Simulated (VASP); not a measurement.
Method: PBE GGA, VASP's PBE PAW potentials (set 64) (plane waves; VASP).

VASP input:

**INCAR**
```
SYSTEM = NaH(110) slab
PREC = Normal
ENCUT = 400
EDIFF = 1E-5
NELM = 100
ALGO = Normal
LREAL = .FALSE.
LASPH = .TRUE.
ISMEAR = 0
SIGMA = 0.05
GGA = PE
LWAVE = .TRUE.
LCHARG = .FALSE.
NELMIN = 4
LDIPOL = .TRUE.
IDIPOL = 3
DIPOL = 0.5 0.5 0.5
IBRION = 2
ISIF = 2
NSW = 50
EDIFFG = -0.03
```

**KPOINTS**
```
Automatic mesh
0
Gamma
6 4 1
0 0 0
```

POSCAR:
```
NaH(110) slab
1.0
  3.4128628243   0.0000000000   0.0000000000
  0.0000000000   4.8265170216   0.0000000000
  0.0000000000   0.0000000000  25.0741940721
Na H
6 6
Cart
  0.0000000000   0.0000000000   8.2710238050
  1.7064314121   2.4132585108   9.9774480826
  0.0000000000   0.0000000000  11.6838723602
  1.7064314121   2.4132585108  13.3903217119
  0.0000000000   0.0000000000  15.0967459895
  1.7064314121   2.4132585108  16.8031702671
  1.7064314121   0.0000000000   9.9774480826
  0.0000000000   2.4132585108   8.2710238050
  1.7064314121   0.0000000000  13.3903217119
  0.0000000000   2.4132585108  11.6838723602
  1.7064314121   0.0000000000  16.8031702671
  0.0000000000   2.4132585108  15.0967459895
```

POTCAR, in this order: Na_pv H (PBE.64 set). Program: vasp_std.

Output of the run:

**OSZICAR**
```
       N       E                     dE             d eps       ncg     rms          rms(c)
DAV:   1     0.287499081782E+03    0.28750E+03   -0.22503E+04  1032   0.109E+03
DAV:   2    -0.120700307146E+02   -0.29957E+03   -0.29258E+03   814   0.336E+02
DAV:   3    -0.324700860036E+02   -0.20400E+02   -0.20319E+02   886   0.106E+02
DAV:   4    -0.330677171379E+02   -0.59763E+00   -0.59742E+00   852   0.171E+01
DAV:   5    -0.330806612766E+02   -0.12944E-01   -0.12943E-01   884   0.264E+00    0.802E+00
DAV:   6    -0.304961585294E+02    0.25845E+01   -0.19123E+00   842   0.606E+00    0.373E+00
DAV:   7    -0.295668828535E+02    0.92928E+00   -0.19418E+00  1030   0.108E+01    0.955E-01
DAV:   8    -0.295154528322E+02    0.51430E-01   -0.21097E-01   863   0.307E+00    0.288E-01
DAV:   9    -0.295035739232E+02    0.11879E-01   -0.64212E-02   951   0.104E+00    0.208E-01
DAV:  10    -0.295028891262E+02    0.68480E-03   -0.88567E-03   835   0.480E-01    0.820E-02
DAV:  11    -0.295031728530E+02   -0.28373E-03   -0.14518E-03   807   0.201E-01    0.558E-02
DAV:  12    -0.295050360815E+02   -0.18632E-02   -0.13294E-03   800   0.188E-01    0.289E-02
DAV:  13    -0.295059382501E+02   -0.90217E-03   -0.31375E-04   584   0.945E-02    0.179E-02
DAV:  14    -0.295065966974E+02   -0.65845E-03   -0.72889E-05   573   0.373E-02    0.101E-02
DAV:  15    -0.295066531662E+02   -0.56469E-04   -0.12681E-04   587   0.342E-02    0.728E-03
DAV:  16    -0.295067637440E+02   -0.11058E-03   -0.11274E-05   624   0.174E-02    0.453E-03
DAV:  17    -0.295069833528E+02   -0.21961E-03   -0.42592E-05   622   0.204E-02    0.640E-03
DAV:  18    -0.295070365379E+02   -0.53185E-04   -0.65673E-06   559   0.153E-02    0.266E-03
DAV:  19    -0.295071372394E+02   -0.10070E-03   -0.18564E-05   594   0.130E-02    0.629E-03
DAV:  20    -0.295071517492E+02   -0.14510E-04   -0.30457E-06   526   0.734E-03    0.245E-03
DAV:  21    -0.295071661910E+02   -0.14442E-04   -0.29991E-06   477   0.534E-03    0.299E-04
DAV:  22    -0.295071695870E+02   -0.33960E-05   -0.67753E-07   498   0.400E-03
   1 F= -.29507170E+02 E0= -.29507170E+02  d E =-.295072E+02
       N       E                     dE             d eps       ncg     rms          rms(c)
DAV:   1    -0.295149982709E+02   -0.78321E-02   -0.18111E+00   828   0.671E+00    0.680E-02
DAV:   2    -0.295177220367E+02   -0.27238E-02   -0.28250E-02   786   0.102E+00    0.319E-02
DAV:   3    -0.295178096165E+02   -0.87580E-04   -0.86478E-04   837   0.171E-01    0.230E-02
DAV:   4    -0.295178073100E+02    0.23065E-05   -0.53085E-05   765   0.518E-02
   2 F= -.29517807E+02 E0= -.29517807E+02  d E =-.106377E-01
       N       E                     dE             d eps       ncg     rms          rms(c)
DAV:   1    -0.295139988483E+02    0.38108E-02   -0.16391E+01   828   0.205E+01    0.218E-01
DAV:   2    -0.295418658945E+02   -0.27867E-01   -0.28988E-01   779   0.316E+00    0.988E-02
DAV:   3    -0.295427673634E+02   -0.90147E-03   -0.95596E-03   835   0.599E-01    0.762E-02
DAV:   4    -0.295427498241E+02    0.17539E-04   -0.62377E-04   894   0.207E-01    0.301E-02
DAV:   5    -0.295427981465E+02   -0.48322E-04   -0.15248E-04   833   0.812E-02    0.102E-02
DAV:   6    -0.295428262641E+02   -0.28118E-04   -0.23024E-05   564   0.472E-02    0.459E-03
DAV:   7    -0.295428536699E+02   -0.27406E-04   -0.71673E-06   539   0.113E-02    0.226E-03
DAV:   8    -0.295428735124E+02   -0.19842E-04   -0.26342E-06   498   0.886E-03    0.154E-03
DAV:   9    -0.295429009689E+02   -0.27456E-04   -0.55143E-06   539   0.783E-03    0.101E-03
DAV:  10    -0.295429113831E+02   -0.10414E-04   -0.16532E-06   505   0.705E-03    0.804E-04
DAV:  11    -0.295429156366E+02   -0.42535E-05   -0.59967E-07   491   0.489E-03
   3 F= -.29542916E+02 E0= -.29542916E+02  d E =-.357460E-01
       N       E                     dE             d eps       ncg     rms          rms(c)
DAV:   1    -0.294114554008E+02    0.13146E+00   -0.66916E+01   807   0.437E+01    0.470E-01
DAV:   2    -0.295558864005E+02   -0.14443E+00   -0.14873E+00   786   0.701E+00    0.205E-01
DAV:   3    -0.295605903855E+02   -0.47040E-02   -0.48669E-02   835   0.139E+00    0.166E-01
DAV:   4    -0.295605099629E+02    0.80423E-04   -0.29473E-03   827   0.457E-01    0.779E-02
DAV:   5    -0.295606806578E+02   -0.17069E-03   -0.67246E-04   893   0.214E-01    0.225E-02
DAV:   6    -0.295607652575E+02   -0.84600E-04   -0.15376E-04   807   0.116E-01    0.102E-02
DAV:   7    -0.295608089395E+02   -0.43682E-04   -0.13639E-05   583   0.208E-02    0.557E-03
DAV:   8    -0.295608786079E+02   -0.69668E-04   -0.21059E-05   580   0.206E-02    0.312E-03
DAV:   9    -0.295609097510E+02   -0.31143E-04   -0.34316E-06   537   0.870E-03    0.184E-03
DAV:  10    -0.295609580058E+02   -0.48255E-04   -0.13412E-05   580   0.110E-02    0.165E-03
DAV:  11    -0.295609622728E+02   -0.42670E-05   -0.11469E-06   526   0.786E-03
   4 F= -.29560962E+02 E0= -.29560962E+02  d E =-.537927E-01
       N       E                     dE             d eps       ncg     rms          rms(c)
DAV:   1    -0.295603458933E+02    0.61211E-03   -0.51118E-01   821   0.356E+00    0.363E-02
DAV:   2    -0.295611087339E+02   -0.76284E-03   -0.78900E-03   821   0.539E-01    0.164E-02
DAV:   3    -0.295611363622E+02   -0.27628E-04   -0.23925E-04   807   0.892E-02    0.115E-02
DAV:   4    -0.295611364249E+02   -0.62701E-07   -0.12874E-05   636   0.251E-02
   5 F= -.29561136E+02 E0= -.29561136E+02  d E =-.539668E-01
       N       E                     dE             d eps       ncg     rms          rms(c)
DAV:   1    -0.295622103196E+02   -0.10740E-02   -0.59814E-01   814   0.406E+00    0.517E-02
DAV:   2    -0.295629495315E+02   -0.73921E-03   -0.83607E-03   856   0.579E-01    0.258E-02
DAV:   3    -0.295629365909E+02    0.12941E-04   -0.27293E-04   867   0.972E-02    0.131E-02
DAV:   4    -0.295629227858E+02    0.13805E-04   -0.25484E-05   659   0.281E-02    0.306E-03
DAV:   5    -0.295629215441E+02    0.12417E-05   -0.30762E-06   561   0.134E-02
   6 F= -.29562922E+02 E0= -.29562922E+02  d E =-.178512E-02
       N       E                     dE             d eps       ncg     rms          rms(c)
DAV:   1    -0.295619891526E+02    0.93363E-03   -0.19170E+00   807   0.728E+00    0.931E-02
DAV:   2    -0.295644081779E+02   -0.24190E-02   -0.27294E-02   835   0.104E+00    0.468E-02
DAV:   3    -0.295643701621E+02    0.38016E-04   -0.90433E-04   869   0.179E-01    0.246E-02
DAV:   4    -0.295643257736E+02    0.44388E-04   -0.90022E-05   802   0.542E-02    0.575E-03
DAV:   5    -0.295643212616E+02    0.45120E-05   -0.81048E-06   625   0.165E-02
   7 F= -.29564321E+02 E0= -.29564321E+02  d E =-.318484E-02
```

**OUTCAR**
```
------------------------ aborting loop because EDIFF is reached ----------------------------------------
  FORCE on cell =-STRESS in cart. coord.  units (eV):
  Direction    XX          YY          ZZ          XY          YZ          ZX
  --------------------------------------------------------------------------------------
  Total        1.2989227     -2.8961435     -0.8565408      0.0000000      0.0000000      0.0000000
  in kB        5.0386503    -11.2344291     -3.3226072      0.0000000      0.0000000      0.0000000
  external PRESSURE =      -3.1727953 kB  Pullay stress =       0.0000000 kB
  volume of cell :      413.03
      direct lattice vectors                 reciprocal lattice vectors
     3.412862824  0.000000000  0.000000000     0.293009140  0.000000000  0.000000000
     0.000000000  4.826517022  0.000000000     0.000000000  0.207188744  0.000000000
     0.000000000  0.000000000 25.074194072     0.000000000  0.000000000  0.039881641
 POSITION                                       TOTAL-FORCE (eV/Angst)
 -----------------------------------------------------------------------------------
      0.00000      0.00000      8.37870         0.000000      0.000000      0.015077
      1.70643      2.41326      9.87080         0.000000      0.000000      0.020713
      0.00000      0.00000     11.70498         0.000000      0.000000      0.015830
      1.70643      2.41326     13.36921         0.000000      0.000000     -0.015830
      0.00000      0.00000     15.20340         0.000000      0.000000     -0.020713
      1.70643      2.41326     16.69549         0.000000      0.000000     -0.015077
      1.70643      0.00000      9.92146         0.000000      0.000000      0.001093
      0.00000      2.41326      8.31156         0.000000      0.000000      0.000413
      1.70643      0.00000     13.39128         0.000000      0.000000      0.011811
      0.00000      2.41326     11.68291         0.000000      0.000000     -0.011811
      1.70643      0.00000     16.76263         0.000000      0.000000     -0.000413
      0.00000      2.41326     15.15274         0.000000      0.000000     -0.001093
 -----------------------------------------------------------------------------------
    total drift:                                0.000000      0.000000      0.000000
  FREE ENERGIE OF THE ION-ELECTRON SYSTEM (eV)
  ---------------------------------------------------
  free  energy   TOTEN  =       -29.5643212616 eV

  energy  without entropy=      -29.5643212616  energy(sigma->0) =      -29.56432126

 reached required accuracy - stopping structural energy minimisation
```
(Selected blocks of OUTCAR.)

**CONTCAR**
```
NaH(110) slab
   1.00000000000000
     3.4128628242999999    0.0000000000000000    0.0000000000000000
     0.0000000000000000    4.8265170216000000    0.0000000000000000
     0.0000000000000000    0.0000000000000000   25.0741940720999992
  Na              H
     6     6
Direct
     0.0000000000000000    0.0000000000000000    0.3341563762252526
     0.5000000000000000    0.5000000000000000    0.3936635851431011
     0.0000000000000000    0.0000000000000000    0.4668138839979816
     0.5000000000000000    0.5000000000000000    0.5331861160020185
     0.0000000000000000    0.0000000000000000    0.6063364148568989
     0.5000000000000000    0.5000000000000000    0.6658436237747475
     0.5000000000000000    0.0000000000000000    0.3956839315071371
     0.0000000000000000    0.5000000000000000    0.3314787296832163
     0.5000000000000000    0.0000000000000000    0.5340662208071354
     0.0000000000000000    0.5000000000000000    0.4659337791928645
     0.5000000000000000    0.0000000000000000    0.6685212703167837
     0.0000000000000000    0.5000000000000000    0.6043160684928629
```

The cell is a thin slab with vacuum, built from NaH (rock salt): (110) face.
